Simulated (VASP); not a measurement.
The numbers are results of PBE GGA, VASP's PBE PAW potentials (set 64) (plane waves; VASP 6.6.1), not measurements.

Gaps are without spin-orbit coupling.

### Question
Order these relaxed crystals by band gap, smallest first: 4H-SiC, P6_3mc (186); LiBr, Fm-3m (225); MgH2, P4_2/mnm (136); KI, Fm-3m (225).

### Answer
4H-SiC, P6_3mc (186) (2.22 eV), MgH2, P4_2/mnm (136) (3.73 eV), KI, Fm-3m (225) (3.85 eV), LiBr, Fm-3m (225) (4.94 eV)
